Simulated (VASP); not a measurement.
# Ti18Pt in VASP: notebook

Ti18Pt is run at these levels: PBEsol; tasks: single point.

Program: VASP 6.6.1. These are calculated values, not measurements. Logs are shortened: lines on timing, memory, paths and dates and some standing lists are left out, and cuts for length are marked.

## 1. The cell of the first run

The cell holds a slab with vacuum, 19 atoms: a = 5.900 Å, b = 8.850 Å, c = 17.685 Å, α = 90.00°, β = 90.00°, γ = 60.00°.

## 2. Single point, PBEsol

Contents of INCAR:

```
SYSTEM = Ti18Pt
PREC = Accurate ; ENCUT = 400
EDIFF = 1E-6 ; ISMEAR = 0
SIGMA = 0.1 ; LREAL = .False.
LASPH = .True. ; NELM = 120
ALGO = Normal ; ISIF = 2
LWAVE = .False. ; LCHARG = .True.
GGA = PS ; LELF = .True.
LVHAR = .True. ; NBANDS = 128
GGA_COMPAT = .False. ; NELMDL = -8
```

Contents of KPOINTS:

```
Automatic mesh
0
Gamma
  1 1 1
  0 0 0
```

Contents of POSCAR:

```
Ti18Pt
1.0
    5.9000000000      0.0000000000      0.0000000000
    4.4250000000      7.6643250000      0.0000000000
    0.0000000000      0.0000000000     17.6846000000
Ti Pt
18 1
Direct
    0.0000000000      0.0000000000      0.0565463737
    0.5000000000      0.0000000000      0.0565463737
    0.0000000000      0.3333333333      0.0565463737
    0.5000000000      0.3333333333      0.0565463737
    0.0000000000      0.6666666667      0.0565463737
    0.5000000000      0.6666666667      0.0565463737
   -0.2300785339      0.2779806441      0.1799061896
    0.2684230432      0.2794029481      0.1787379415
   -0.2338337692      0.6175060426      0.1847751151
    0.2693130163      0.6142884077      0.1832198071
   -0.2249293645      0.9469428815      0.1818050733
    0.2650322779      0.9468143640      0.1829314771
   -0.0160107393      0.0437756750      0.3122690363
    0.4928759301      0.0343062174      0.3097246192
   -0.0058799630      0.3754752049      0.3070159348
    0.4889877892      0.3704919872      0.3074035602
   -0.0100763289      0.7193874216      0.3112033068
    0.4733466378      0.7154040310      0.3107387218
    1.3200496782      0.2586474347      0.4081985456
```

Potentials or basis: VASP PAW PBE potentials, release 64 (Ti_sv, Pt).

Command:

```console
$ cat potpaw_PBE.64/Ti_sv/POTCAR potpaw_PBE.64/Pt/POTCAR > POTCAR
$ mpirun -np 1 vasp_gam > vasp.out
```

OUTCAR:

```text
SYSTEM = Ti18Pt
   PREC = Accurate
   ENCUT = 400
   EDIFF = 1E-6
   ISMEAR = 0
   LREAL = .False.
   LASPH = .True.
   NELM = 120
   ISIF = 2
   GGA = PS
   NELMDL = -8

 ion  position               nearest neighbor table
   1  0.000  0.000  0.057-  12 2.63  11 2.74
   2  0.500  0.000  0.057-  11 2.65  12 2.79
   3  0.000  0.333  0.057-   8 2.58   7 2.74
   4  0.500  0.333  0.057-   7 2.60   8 2.72
   5  0.000  0.667  0.057-  10 2.65   9 2.80
   6  0.500  0.667  0.057-   9 2.67  10 2.78
   7  0.770  0.278  0.180-   4 2.60  16 2.67   3 2.74  11 2.91
   8  0.268  0.279  0.179-   3 2.58  15 2.67   4 2.72
   9  0.766  0.618  0.185-   6 2.67  18 2.68   5 2.80  15 2.86
  10  0.269  0.614  0.183-   5 2.65  17 2.68   6 2.78  16 2.89  18 2.90
  11  0.775  0.947  0.182-   2 2.65  14 2.68   1 2.74  17 2.89  12 2.89   7 2.91
  12  0.265  0.947  0.183-   1 2.63  13 2.70   2 2.79  18 2.88  11 2.89  14 2.91
  13  0.984  0.044  0.312-  12 2.70  17 2.85  18 2.90  16 2.91
  14  0.493  0.034  0.310-  19 2.45  11 2.68  17 2.86  18 2.88  12 2.91
  15  0.994  0.375  0.307-  19 2.45   8 2.67   9 2.86  16 2.90
  16  0.489  0.370  0.307-  19 2.48   7 2.67  10 2.89  15 2.90  13 2.91
  17  0.990  0.719  0.311-  10 2.68  18 2.83  13 2.85  14 2.86  11 2.89
  18  0.473  0.715  0.311-   9 2.68  17 2.83  12 2.88  14 2.88  13 2.90  10 2.90
  19  0.320  0.259  0.408-  15 2.45  14 2.45  16 2.48

  LATTYP: Found a simple monoclinic cell.
 ALAT       =     5.9000000000
 B/A-ratio  =     2.9973898305
 C/A-ratio  =     1.3228756849
 COS(beta)  =    -0.1889822323

  Lattice vectors:

 A1 = (   5.9000000000,   0.0000000000,   0.0000000000)
 A2 = (   0.0000000000,   0.0000000000, -17.6846000000)
 A3 = (  -1.4750000000,   7.6643250000,   0.0000000000)

Analysis of symmetry for initial positions (statically):
=====================================================================
 Subroutine PRICEL returns:
 Original cell was already a primitive cell.

 Routine SETGRP: Setting up the symmetry group for a
 simple monoclinic supercell.

 Subroutine GETGRP returns: Found  1 space group operations
 (whereof  1 operations were pure point group operations)
 out of a pool of  4 trial point group operations.

The static configuration has the point symmetry C_1 .

Analysis of symmetry for dynamics (positions and initial velocities):
=====================================================================
 Subroutine PRICEL returns:
 Original cell was already a primitive cell.

 Routine SETGRP: Setting up the symmetry group for a
 simple monoclinic supercell.

 Subroutine GETGRP returns: Found  1 space group operations
 (whereof  1 operations were pure point group operations)
 out of a pool of  4 trial point group operations.

The dynamic configuration has the point symmetry C_1 .

 Subroutine INISYM returns: Found  1 space group operations
 (whereof  1 operations are pure point group operations),
 and found     1 'primitive' translations

----------------------------------------------------------------------------------------

                                     Primitive cell

  volume of cell :     799.6891

  direct lattice vectors                    reciprocal lattice vectors
     5.900000000  0.000000000  0.000000000     0.169491525 -0.097855976  0.000000000
     4.425000000  7.664325000  0.000000000     0.000000000  0.130474634  0.000000000
     0.000000000  0.000000000 17.684600000     0.000000000  0.000000000  0.056546374

  length of vectors
     5.900000000  8.850000153 17.684600000     0.195711955  0.130474634  0.056546374

  position of ions in fractional coordinates (direct lattice)
     0.000000000  0.000000000  0.056546374
     0.500000000  0.000000000  0.056546374
     0.000000000  0.333333333  0.056546374
     0.500000000  0.333333333  0.056546374
     0.000000000  0.666666667  0.056546374
     0.500000000  0.666666667  0.056546374
[... 11 lines left out ...]
     0.473346638  0.715404031  0.310738722
     0.320049678  0.258647435  0.408198546

  ion indices of the primitive-cell ions
   primitive index   ion index
                 1           1
                 2           2
                 3           3
                 4           4
                 5           5
                 6           6
[... 11 lines left out ...]
                18          18
                19          19

----------------------------------------------------------------------------------------

 KPOINTS: Automatic mesh

Automatic generation of k-mesh.
 Grid dimensions read from file:
 generate k-points for:    1    1    1

 Generating k-lattice:

  Cartesian coordinates                     Fractional coordinates (reciprocal lattice)
     0.169491525 -0.097855976  0.000000000     1.000000000  0.000000000  0.000000000
     0.000000000  0.130474634  0.000000000     0.000000000  1.000000000  0.000000000
     0.000000000  0.000000000  0.056546374     0.000000000  0.000000000  1.000000000

  Length of vectors
     0.195711955  0.130474634  0.056546374

  Shift w.r.t. Gamma in fractional coordinates (k-lattice)
     0.000000000  0.000000000  0.000000000

 Subroutine IBZKPT returns following result:
 ===========================================

 Found      1 irreducible k-points:

 Following reciprocal coordinates:
            Coordinates               Weight
  0.000000  0.000000  0.000000      1.000000
   k-points           NKPTS =      1   k-points in BZ     NKDIM =      1   number of bands    NBANDS=    128
   number of dos      NEDOS =    301   number of ions     NIONS =     19
   total plane-waves  NPLWV = 288000
   dimension x,y,z NGX =    40 NGY =   60 NGZ =  120
   dimension x,y,z NGXF=    80 NGYF=  120 NGZF=  240
   ions per type =              18   1
   NGX,Y,Z   is equivalent  to a cutoff of  11.27, 11.27, 11.28 a.u.
   NGXF,Y,Z  is equivalent  to a cutoff of  22.54, 22.54, 22.56 a.u.
 SYSTEM =  Ti18Pt
   PREC   = accura    normal or accurate (medium, high low for compatibility)
   ISTART =      0    job   : 0-new  1-cont  2-samecut
   ICHARG =      2    charge: 1-file 2-atom 10-const
   ISPIN  =      1    spin polarized calculation?
   LNONCOLLINEAR =      F non collinear calculations
   LSORBIT =      F    spin-orbit coupling
   LASPH  =      T    aspherical Exc in radial PAW
   ENCUT  =  400.0 eV  29.40 Ry    5.42 a.u.   9.62 14.43 28.84*2*pi/ulx,y,z
   NELM   =    120;   NELMIN=  2; NELMDL= -8     # of ELM steps
   EDIFF  = 0.1E-05   stopping-criterion for ELM
   LREAL  =      F    real-space projection
[... 7 lines left out ...]
   TEBEG  =    0.0;   TEEND  =   0.0 temperature during run
   PSTRESS=    0.0 pullay stress
   NELECT =     226.0000    total number of electrons
   NUPDOWN=      -1.0000    fix difference up-down
   EMIN   =  10.00;   EMAX   =-10.00  energy-range for DOS
   EFERMI =   0.00;   METHOD = LEGACY
   ISMEAR =     0;   SIGMA  =   0.10  broadening in eV -4-tet -1-fermi 0-gaus
   EFERMI_NEDOS =   21; number of points for ismear=-14 and -15
   IALGO  =     38    algorithm
   IMIX   =      4    mixing-type and parameters
     AMIX     =   0.40;   BMIX     =  1.00
     AMIX_MAG =   1.60;   BMIX_MAG =  1.00
  volume/ion in A,a.u.               =      42.09       284.03
  Fermi-wavevector in a.u.,A,eV,Ry     =   1.074329  2.030187 15.703607  1.154183
  Thomas-Fermi vector in A             =   2.210154
   LORBIT       =      0    0 simple, 1 ext, 2 COOP (PROOUT), +10 PAW based schemes
   GGA     = PS    functional components
   LHFCALC =     F    Hartree Fock is set to
   AEXX    =    0.0000 exact exchange contribution
   IVDW    =     0    specifies the selected vdW correction
   LEPSILON=     F    determine dielectric tensor
   LRPA    =     F    only Hartree local field effects (RPA)
 non-spin polarized calculation
 Gauss-broadening in eV      SIGMA  =   0.10
  energy-cutoff  :      400.00
  volume of cell :      799.69
 maximum number of plane-waves:      7287
 NGX is ok and might be reduce to    40
   NGX = 19   NGY = 29   NGZ = 57

 number of electron     226.0000025 magnetization

 Free energy of the ion-electron system (eV)
  ---------------------------------------------------
  ext. energy  EPLUGINS =         0.00000000
  ---------------------------------------------------
  free energy    TOTEN  =      -149.14192075 eV

  energy without entropy =     -148.95849784  energy(sigma->0) =     -149.05020930

 E-fermi :   0.9507     XC(G=0):  -5.9394

 val. band max:        0.9291987253   @ k =   0.0000   0.0000   0.0000
 cond. band min:       0.9575440832   @ k =   0.0000   0.0000   0.0000
 fundamental gap:      0.0283453580
 Fermi energy:         0.9507312681

 k-point     1 :       0.0000    0.0000    0.0000
  band No.  band energies     occupation
      1     -55.8787      2.00000
      2     -55.8358      2.00000
      3     -55.8104      2.00000
      4     -55.8023      2.00000
      5     -55.7877      2.00000
      6     -55.7693      2.00000
[... 117 lines left out ...]
    124       1.4691      0.00000
    125       1.5246      0.00000
 [bands above 125 left out]

------------------------ aborting loop because EDIFF is reached ----------------------------------------

  FORCE on cell =-STRESS in cart. coord.  units (eV):
  Direction    XX          YY          ZZ          XY          YZ          ZX
  --------------------------------------------------------------------------------------
  -------------------------------------------------------------------------------------
  Total      -61.4931976    -10.2133932     -1.9281636     -4.0250814     -0.4866645     -0.3054089
  in kB     -123.2016413    -20.4625367     -3.8630764     -8.0642520     -0.9750324     -0.6118868
  external PRESSURE =     -49.1757515 kB  Pullay stress =       0.0000000 kB

 VOLUME and BASIS-vectors are now :
 -----------------------------------------------------------------------------
  energy-cutoff  :      400.00
  volume of cell :      799.69
      direct lattice vectors                 reciprocal lattice vectors
     5.900000000  0.000000000  0.000000000     0.169491525 -0.097855976  0.000000000
     4.425000000  7.664325000  0.000000000     0.000000000  0.130474634  0.000000000
     0.000000000  0.000000000 17.684600000     0.000000000  0.000000000  0.056546374

 POSITION                                       TOTAL-FORCE (eV/Angst)
 -----------------------------------------------------------------------------------
      0.00000      0.00000      1.00000         0.133093      0.040843      0.021633
      2.95000      0.00000      1.00000         0.036564     -0.059546      0.104928
      1.47500      2.55477      1.00000        -0.042267      0.157318     -0.098895
      4.42500      2.55477      1.00000        -0.050422      0.106279     -0.228151
      2.95000      5.10955      1.00000        -0.068462     -0.082398      0.130278
      5.90000      5.10955      1.00000         0.061534     -0.093001      0.111867
[... 11 lines left out ...]
      5.95841      5.48309      5.49529        -0.023328     -0.016984     -0.045885
      3.03281      1.98236      7.21883         0.000419     -0.026003      0.019852
 -----------------------------------------------------------------------------------
    total drift:                                0.000375      0.000600      0.002544

  FREE ENERGIE OF THE ION-ELECTRON SYSTEM (eV)
  ---------------------------------------------------
  free  energy   TOTEN  =      -149.1419207533 eV

  energy  without entropy=     -148.9584978411  energy(sigma->0) =     -149.05020930
```

It took 9.9 min on 1 thread of Intel Xeon 8259CL, shared host; peak memory 0.62 GiB.

What came out:

```yaml
Free_energy: -149.1419 eV
Largest_force: 0.257 eV/Å
```

Forces in eV/Å, atoms in the order of the input:
```
Ti   0.133  0.041  0.022
Ti   0.037 -0.060  0.105
Ti  -0.042  0.157 -0.099
Ti  -0.050  0.106 -0.228
Ti  -0.068 -0.082  0.130
Ti   0.062 -0.093  0.112
Ti   0.005  0.010  0.011
Ti   0.007 -0.007  0.012
Ti  -0.004 -0.002  0.000
Ti  -0.003  0.031  0.005
Ti  -0.008  0.014 -0.005
Ti  -0.001  0.006 -0.016
Ti  -0.013 -0.004 -0.014
Ti  -0.008 -0.042 -0.007
Ti  -0.017 -0.016 -0.027
Ti  -0.001  0.012  0.003
Ti  -0.005 -0.029  0.022
Ti  -0.023 -0.017 -0.046
Pt   0.000 -0.026  0.020
```

Caveat: the k points lie up to 1.08 Å⁻¹ apart; the PAW data sets were made with another functional, which shifts forces and pressure a little; spin-orbit coupling is left out, which moves the levels of the heavy elements.

## 3. Single point, PBEsol

Contents of INCAR:

```
PREC = Accurate ; ENCUT = 400
EDIFF = 1E-6 ; ISMEAR = 0
SIGMA = 0.1 ; LREAL = F
LASPH = T ; NELM = 120
ALGO = Normal ; ISIF = 2
LWAVE = F ; LCHARG = F
GGA = PS ; NBANDS = 128
GGA_COMPAT = F ; NELMDL = -8
```

Contents of KPOINTS:

```
Automatic mesh
0
Gamma
  1 1 1
```

Contents of POSCAR:

```
Ti18Pt
1.0
    5.9000000000      0.0000000000      0.0000000000
    4.4250000000      7.6643250000      0.0000000000
    0.0000000000      0.0000000000     17.6846000000
Ti Pt
18 1
Direct
    0.0000000000      0.0000000000      0.0565463737
    0.5000000000      0.0000000000      0.0565463737
    0.0000000000      0.3333333333      0.0565463737
    0.5000000000      0.3333333333      0.0565463737
    0.0000000000      0.6666666667      0.0565463737
    0.5000000000      0.6666666667      0.0565463737
   -0.1621005431      0.2167907807      0.1777583321
    0.3305560981      0.2243001178      0.1733443222
   -0.1735471578      0.5612452499      0.1806010880
    0.3337271671      0.5564589184      0.1770317678
   -0.1610838063      0.8873408943      0.1771449736
    0.3280210135      0.8869724340      0.1768547776
   -0.0030296707     -0.0005464278      0.3054800787
    0.5044113029     -0.0050733757      0.2996966853
   -0.0008869892      0.3327593754      0.3033314862
    0.5000099876      0.3358813725      0.3018852561
    0.0025842262      0.6695765120      0.3040818000
    0.4920902086      0.6687106823      0.3037909820
    1.3461625504      0.2131308367      0.4003981996
```

Potentials or basis: VASP PAW PBE potentials, release 64 (Ti_sv, Pt).

Command:

```console
$ cat potpaw_PBE.64/Ti_sv/POTCAR potpaw_PBE.64/Pt/POTCAR > POTCAR
$ mpirun -np 1 vasp_gam > vasp.out
```

Run time: 8.4 min. Hardware: 1 thread of Intel Xeon 8259CL, shared host; peak memory 0.62 GiB.

The run converged. Its results:

* Free energy: -148.3115 eV
* Largest force: 0.763 eV/Å

Forces on the atoms (eV/Å):
```
Ti   0.200 -0.124 -0.456
Ti   0.285 -0.345 -0.437
Ti   0.128  0.009 -0.475
Ti   0.330 -0.135 -0.578
Ti   0.106 -0.303 -0.381
Ti   0.230 -0.211 -0.551
Ti  -0.437  0.619 -0.086
Ti  -0.503  0.307  0.413
Ti  -0.524  0.114  0.006
Ti  -0.302  0.299  0.443
Ti  -0.272  0.312  0.072
Ti  -0.346  0.346  0.244
Ti   0.080 -0.035  0.085
Ti   0.203 -0.130  0.567
Ti   0.523 -0.142  0.046
Ti   0.033 -0.444  0.267
Ti   0.349 -0.054  0.221
Ti  -0.061 -0.023  0.378
Pt  -0.023 -0.059  0.223
```

Levels at points of the mesh, in eV from the Fermi level:
```tsv
k point	band 109	band 110	band 111	band 112	band 113	band 114	band 115	band 116	band 117	band 118
(0.00, 0.00, 0.00)	-0.19	-0.11	-0.10	-0.07	-0.03	0.00	0.08	0.13	0.30	0.35
```

Caveat: the k points lie up to 1.08 Å⁻¹ apart; the PAW data sets were made with another functional, which shifts forces and pressure a little; spin-orbit coupling is left out, which moves the levels of the heavy elements.
